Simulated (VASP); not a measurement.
Computed with PBE GGA, VASP's PBE PAW potentials (set 64) (plane waves; VASP 6.6.1).

Input for VASP

### INCAR
```
ALGO = Fast
EDIFF = 1E-6
ENCUT = 400
GGA = PE
ISMEAR = 0
ISPIN = 2
ISYM = 0
LASPH = T
LCHARG = F
LHYPERFINE = T
LMAXMIX = 6
LORBIT = 11
LREAL = Auto
LWAVE = T
NELECT = 505.0
NELM = 100
NELMIN = 4
NUPDOWN = 1
PREC = Normal
SIGMA = 0.05
SYSTEM = Hf32O63
```

File POSCAR:
```
Hf32O63
1
   10.2706259136     0.0000000000    -0.0142666466
    0.0000000000    10.3806340934     0.0000000000
   -1.7810476476     0.0000000000    10.4743597843
Hf O
32 63
Direct
  0.1383875383   0.2281970228   0.3531685719
  0.3616529446   0.2699004991   0.1445995463
  0.3660532400   0.4721082510   0.3930388306
  0.1372979657   0.0216406772   0.1037635504
  0.1375927893   0.2286649515   0.8539121335
  0.3617084826   0.2714277751   0.6470165544
  0.3619494434   0.4784552709   0.8966330023
  0.1365013860   0.0224882371   0.6044058664
  0.1325630198   0.7322406217   0.3473795343
  0.3624122832   0.7722906442   0.1469917691
  0.3631468645   0.9775030794   0.3971082222
  0.1382667407   0.5208276959   0.1038513028
  0.1373341190   0.7288602455   0.8536863010
  0.3658853671   0.7761429822   0.6534639529
  0.3601743354   0.9804248216   0.8977670369
  0.1331689043   0.5177430771   0.6078643081
  0.6404623099   0.2274063237   0.3534646785
  0.8617202939   0.2717660650   0.1461026700
  0.8627670363   0.4790065477   0.3958662685
  0.6377793987   0.0218510070   0.1031196863
  0.6377860041   0.2287611521   0.8539392658
  0.8596602592   0.2704297017   0.6471083000
  0.8620505220   0.4781001460   0.8962874991
  0.6385393063   0.0222143925   0.6040596070
  0.6386814925   0.7287886143   0.3534424743
  0.8590420641   0.7720174889   0.1441817662
  0.8604967143   0.9790172735   0.3961462612
  0.6379958084   0.5213621898   0.1034274837
  0.6393713293   0.7278324773   0.8541577539
  0.8611046891   0.7719115184   0.6464943065
  0.8617425800   0.9786674657   0.8965069653
  0.6385679953   0.5217133067   0.6035687534
  0.2261474460   0.3751917178   0.4899746911
  0.2752191989   0.1282530040   0.0102593927
  0.2762433121   0.1207283809   0.2607068400
  0.2256751470   0.3772367040   0.2384891239
  0.0340859051   0.1659636338   0.1738090392
  0.4675591850   0.3328133789   0.3255279829
  0.4659773734   0.4149683197   0.0764850731
  0.0350296569   0.0822699173   0.4222826050
  0.2242787851   0.3708900809   0.9895418450
  0.2742347167   0.1277494524   0.5105695622
  0.2751447539   0.1222309187   0.7605839194
  0.2234021805   0.3776839706   0.7406909517
  0.0332268687   0.1652849544   0.6726032188
  0.4656253743   0.3351664027   0.8264838815
  0.4654506818   0.4164524877   0.5761169761
  0.0336795325   0.0844031567   0.9231813643
  0.2297858000   0.8569991836   0.4917423090
  0.2761419579   0.6284410608   0.0115911944
  0.2752368647   0.6212130796   0.2686937851
  0.2238268874   0.8793114811   0.2398175834
  0.0325710669   0.6661693653   0.1698461792
  0.4665595094   0.8349944380   0.3267937512
  0.4655726076   0.9151937613   0.0768060221
  0.0441696789   0.5839255355   0.4263737333
  0.2236656502   0.8709683113   0.9904666949
  0.2758739735   0.6211726909   0.7549777162
  0.2240439037   0.8805262111   0.7413735634
  0.0327780785   0.6649967881   0.6742664100
  0.4669442947   0.8364719399   0.8280196948
  0.4661191714   0.9184390191   0.5786345937
  0.0351303956   0.5831093160   0.9225329707
  0.7249560457   0.3719994746   0.4887937476
  0.7755410330   0.1288421254   0.0101851159
  0.7765885444   0.1214172379   0.2602278851
  0.7253181127   0.3793418733   0.2402406630
  0.5348771517   0.1654755211   0.1730966438
  0.9671392206   0.3354215947   0.3275590559
  0.9665233941   0.4154798896   0.0768120328
  0.5342540385   0.0843396947   0.4226581606
  0.7244804932   0.3713883658   0.9897499614
  0.7760727315   0.1287740388   0.5099569523
  0.7754855171   0.1215331661   0.7601734560
  0.7236297341   0.3788586322   0.7393846691
  0.5341593540   0.1668864193   0.6727036396
  0.9653723967   0.3340805570   0.8263378726
  0.9641471877   0.4156306250   0.5778874786
  0.5331308998   0.0851034404   0.9231339782
  0.7238084711   0.8714325034   0.4898520271
  0.7750698203   0.6285010255   0.0095665772
  0.7773024567   0.6214046184   0.2605388388
  0.7228872484   0.8789053100   0.2392637671
  0.5338991894   0.6646309939   0.1740606222
  0.9630806172   0.8348294119   0.3248456974
  0.9650207506   0.9160163726   0.0770669645
  0.5319982545   0.5862970237   0.4244300772
  0.7236503723   0.8709119197   0.9892643738
  0.7762817993   0.6286085934   0.5096606183
  0.7749650277   0.6211535144   0.7599723460
  0.7240686958   0.8788547566   0.7396828698
  0.5322599026   0.6649987173   0.6730501037
  0.9658355733   0.8342086335   0.8272199629
  0.9661622050   0.9146864234   0.5760780021
  0.5331455753   0.5854313417   0.9233429486
```

File KPOINTS:
```
Automatic mesh
0
Gamma
1 1 1
0 0 0
```

POTCAR, in this order: Hf O (PBE.64 set). Program: vasp_gam. Read from the step before: WAVECAR. The INCAR's line for the spin-polarised start is left out here.

The run wrote:

File OSZICAR:
```
       N       E                     dE             d eps       ncg     rms          rms(c)
DAV:   1    -0.974047945412E+03   -0.97405E+03   -0.19399E-06   948   0.287E-03    0.860E-04
RMM:   2    -0.974047945419E+03   -0.73924E-08   -0.44589E-07   763   0.116E-03    0.728E-04
RMM:   3    -0.974047945406E+03    0.12828E-07   -0.85001E-08   564   0.472E-04    0.443E-04
RMM:   4    -0.974047945401E+03    0.55661E-08   -0.11814E-07   633   0.537E-04
   1 F= -.97404795E+03 E0= -.97404795E+03  d E =-.236175E-14  mag=     1.0000
```

OUTCAR:
```
------------------------ aborting loop because EDIFF is reached ----------------------------------------
  FORCE on cell =-STRESS in cart. coord.  units (eV):
  Direction    XX          YY          ZZ          XY          YZ          ZX
  --------------------------------------------------------------------------------------
  Total      -42.8311340    -43.7909474    -43.0480535     -0.6256204      1.5061583     -1.2090437
  in kB      -61.4645157    -62.8418892    -61.7758046     -0.8977921      2.1614019     -1.7350297
  external PRESSURE =     -62.0274032 kB  Pullay stress =       0.0000000 kB
  volume of cell :     1116.47
      direct lattice vectors                 reciprocal lattice vectors
    10.270625914  0.000000000 -0.014266647     0.097388052  0.000000000  0.016559748
     0.000000000 10.380634093  0.000000000     0.000000000  0.096333229  0.000000000
    -1.781047648  0.000000000 10.474359784     0.000132648  0.000000000  0.095493784
 POSITION                                       TOTAL-FORCE (eV/Angst)
 -----------------------------------------------------------------------------------
      0.79232      2.36883      3.69724        -0.001067     -0.016847      0.002461
      3.45686      2.80174      1.50943        -0.006120     -0.003892      0.005501
      3.05958      4.90078      4.11161         0.012680      0.022519      0.001654
      1.22533      0.22464      1.08490         0.003537     -0.003725      0.000925
     -0.10769      2.37369      8.94222        -0.010813     -0.002927      0.001535
      2.56261      2.81759      6.77192        -0.004714     -0.006386     -0.000115
      2.12050      4.96667      9.38649        -0.004030      0.002668      0.008808
      0.32548      0.23344      6.32882        -0.003818      0.001524      0.000199
      0.74281      7.60112      3.63669         0.011174     -0.000891     -0.005176
      3.46040      8.01687      1.53447        -0.011450      0.001205     -0.008753
      3.02248     10.14710      4.15427        -0.007769      0.007258     -0.005891
      1.23512      5.40652      1.08580        -0.001677      0.000310     -0.014325
     -0.10995      7.56603      8.93986         0.014528     -0.012130      0.012749
      2.59402      8.05686      6.83940        -0.006441     -0.007880      0.003413
      2.10025     10.17743      9.39840        -0.006019     -0.005155     -0.004496
      0.28509      5.37450      6.36509         0.001912      0.002410      0.005576
      5.94841      2.36062      3.69318        -0.007524      0.015187     -0.007106
      8.59019      2.82110      1.51804         0.012690     -0.011355     -0.008779
      8.15610      4.97239      4.13414         0.005633      0.006800      0.002845
      6.36673      0.22683      1.07101         0.012238     -0.000166     -0.007153
      5.02955      2.37469      8.93537        -0.008940     -0.001146     -0.007851
      7.67672      2.80723      6.76578         0.010638      0.000503      0.013377
      7.25747      4.96298      9.37574         0.010316     -0.000508      0.004380
      5.48234      0.23060      6.31803        -0.012653     -0.016598      0.002653
      5.93016      7.56529      3.69297         0.006644     -0.009593      0.023655
      8.56611      8.01403      1.49796         0.012988      0.005083     -0.003228
      8.13228     10.16282      4.13710         0.009945     -0.008804      0.002299
      6.36841      5.41207      1.07423        -0.007121     -0.004726     -0.000218
      5.04545      7.55536      8.93763        -0.010754      0.004387     -0.006645
      7.69265      8.01293      6.75933         0.000686      0.006380     -0.008676
      7.25391     10.15919      9.37804         0.002352      0.013495      0.001442
      5.48351      5.41571      6.31289        -0.013551      0.019703      0.002099
      1.45001      3.89473      5.12894        -0.008322     -0.005187      0.005845
      2.80840      1.33135      0.10353         0.003738      0.002855     -0.002896
      2.37286      1.25324      2.72680         0.003083      0.001142      0.001122
      1.89306      3.91596      2.49480         0.002029     -0.005025     -0.002840
      0.04052      1.72281      1.82005         0.008930      0.003379     -0.007848
      4.22234      3.45481      3.40303         0.008543      0.002533     -0.005092
      4.64966      4.30763      0.79448         0.012205      0.008038     -0.005500
     -0.39233      0.85401      4.42264         0.008774     -0.002791      0.000307
      0.54106      3.85007     10.36162         0.001130     -0.003689      0.002205
      1.90721      1.32612      5.34398        -0.002638      0.005869      0.005224
      1.47127      1.26883      7.96270         0.002813     -0.001139     -0.000944
      0.97527      3.92060      7.75508        -0.002961     -0.003639     -0.002193
     -0.85668      1.71576      7.04461         0.008720     -0.008216     -0.007453
      3.31026      3.47924      8.65025         0.006380      0.004798      0.002179
      3.75438      4.32304      6.02782         0.001023      0.000110     -0.004566
     -1.29832      0.87616      9.66925         0.010140      0.002105     -0.003579
      1.48423      8.89619      5.14741        -0.000307      0.001513     -0.007810
      2.81551      6.52362      0.11747         0.001295      0.003780      0.000872
      2.34830      6.44859      2.81047        -0.000388     -0.003238      0.008327
      1.87172      9.12781      2.50874         0.002564      0.002921     -0.002750
      0.03202      6.91526      1.77857         0.002232      0.005207     -0.002357
      4.20982      8.66777      3.41630         0.002299      0.007952      0.002539
      4.64493      9.50029      0.79785        -0.000714      0.000419      0.008395
     -0.30574      6.06152      4.46536         0.001280     -0.004876     -0.001695
      0.53312      9.04120     10.37131         0.008158      0.003558      0.000165
      1.48875      6.44817      7.90397        -0.004239     -0.005612     -0.008181
      0.98065      9.14042      7.76222         0.003111      0.002886      0.004816
     -0.86425      6.90309      7.06204        -0.000435      0.002062     -0.010226
      3.32107      8.68311      8.66631         0.001380     -0.004375     -0.000712
      3.75676      9.53398      6.05418         0.004591     -0.001237      0.000152
     -1.28226      6.05304      9.66244        -0.004929     -0.003405     -0.005501
      6.57519      3.86159      5.10946        -0.010303     -0.003228     -0.001452
      7.94715      1.33746      0.09562        -0.008538     -0.000494      0.002379
      7.51257      1.26039      2.71464        -0.001031      0.000695      0.002355
      7.02159      3.93781      2.50602         0.005669     -0.008322     -0.003085
      5.18523      1.71774      1.80545        -0.001585     -0.005389      0.002864
      9.34973      3.48189      3.41717        -0.017270      0.002207      0.004053
      9.78999      4.31294      0.79077        -0.010838     -0.003869      0.001110
      4.73435      0.87550      4.41945         0.000694      0.001740     -0.003976
      5.67808      3.85525     10.35666        -0.003723      0.004570      0.002340
      7.06250      1.33676      5.33040         0.000544     -0.008151     -0.001265
      6.61082      1.26159      7.95127        -0.004293     -0.000837      0.003917
      6.11525      3.93279      7.73426         0.001534      0.000211     -0.003048
      4.28803      1.73239      7.03852        -0.000602      0.002192      0.002901
      8.44323      3.46797      8.64159        -0.013332      0.007950      0.003603
      8.87315      4.31451      6.03925         0.004773     -0.003774     -0.005279
      3.83144      0.88343      9.66163         0.002175      0.006386      0.006328
      6.56152      9.04602      5.12056         0.003226      0.005007     -0.004587
      7.94341      6.52424      0.08915         0.004173      0.000502      0.003680
      7.51935      6.45057      2.71789        -0.003504     -0.002358     -0.005148
      6.99836      9.12359      2.49582        -0.007384      0.004278     -0.005145
      5.17347      6.89929      1.81556         0.000127     -0.003316      0.001485
      9.31288      8.66606      3.38881        -0.004734     -0.011518     -0.000360
      9.77411      9.50883      0.79346        -0.003030      0.002385      0.004721
      4.70802      6.08613      4.43804        -0.002232      0.004294      0.001304
      5.67042      9.04062     10.35159        -0.004337      0.005943      0.000964
      7.06517      6.52536      5.32729         0.002407     -0.004186     -0.000279
      6.60583      6.44797      7.94917        -0.005919      0.005751     -0.002478
      6.11923      9.12307      7.73737        -0.001858     -0.003465      0.005256
      4.26791      6.90311      7.04218         0.005756     -0.001363      0.004429
      8.44642      8.65961      8.65082        -0.009803      0.001469      0.007651
      8.89707      9.49503      6.02026        -0.001462     -0.003953      0.002669
      3.83122      6.07715      9.66382         0.001712      0.003237      0.004927
 -----------------------------------------------------------------------------------
...
```
(Selected blocks of OUTCAR.)

At this cut-off the stress carries a Pulay error, which pulls relaxed volumes low. The cell is charged, with a uniform compensating background.  The supercell is sampled at Γ alone, which is coarse: total energies, pressure and levels can be off, energies of defects by several tenths of an eV. The run has a spin-polarised start.

The cell is a supercell of monoclinic HfO2 (P2_1/c), the stable phase at ambient conditions, with one oxygen atom removed (vac_O4), charge +1.
